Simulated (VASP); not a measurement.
Given:

```
Gd
1.0
    1.78137    -3.08541     0.00000
    1.78137     3.08541     0.00000
    0.00000     0.00000     5.62692
Gd
2
Cartesian
  1.78137   1.02847   1.40673
  1.78137  -1.02847   4.22019
```

These are PBEsol GGA, VASP's PBE PAW potentials (set 64) (plane waves; VASP 6.6.1) values and carry that method's errors. Numerical set-up: 400 eV cut-off, 13×13×7 Γ-centred mesh, tetrahedra with Blöchl corrections, potentials Gd_3.

The 4f electrons are frozen in the core of the lanthanide potential, so the 4f levels and the ferromagnetism of real Gd are missing: the run is not spin-polarised.

Problem. Tabulate the total density of states (states/eV per cell) of the valence bands up to the Fermi level against energy (eV; zero at the Fermi level).

Solution. 
(E (eV), DOS (states/eV)): (-9.91, 0.00); (-9.72, 0.00); (-9.53, 0.00); (-9.44, 0.00); (-9.25, 0.00); (-9.06, 0.00); (-8.87, 0.00); (-8.68, 0.00); (-8.59, 0.00); (-8.40, 0.00); (-8.21, 0.00); (-8.02, 0.00); (-7.84, 0.00); (-7.74, 0.00); (-7.55, 0.00); (-7.37, 0.00); (-7.18, 0.00); (-6.99, 0.00); (-6.89, 0.00); (-6.71, 0.00); (-6.52, 0.00); (-6.33, 0.00); (-6.14, 0.00); (-6.05, 0.00); (-5.86, 0.00); (-5.67, 0.00); (-5.48, 0.00); (-5.29, 0.00); (-5.20, 0.00); (-5.01, 0.00); (-4.83, 0.00); (-4.64, 0.08); (-4.45, 0.12); (-4.35, 0.14); (-4.17, 0.18); (-3.98, 0.21); (-3.79, 0.25); (-3.60, 0.29); (-3.51, 0.34); (-3.32, 0.37); (-3.13, 0.41); (-2.94, 0.44); (-2.85, 0.49); (-2.66, 0.61); (-2.47, 0.75); (-2.28, 1.03); (-2.10, 2.10); (-2.00, 1.91); (-1.81, 1.76); (-1.62, 1.89); (-1.44, 2.49); (-1.25, 2.49); (-1.16, 2.59); (-0.97, 2.45); (-0.78, 1.93); (-0.59, 1.86); (-0.40, 2.13); (-0.31, 2.40); (-0.12, 3.48); (0.07, 3.52)
Within 2 eV below the Fermi level the largest weight inside VASP's projection spheres is Gd d, then Gd p.

The compound is Gd in the hcp structure. It was relaxed first, which changed the volume by -6 %.
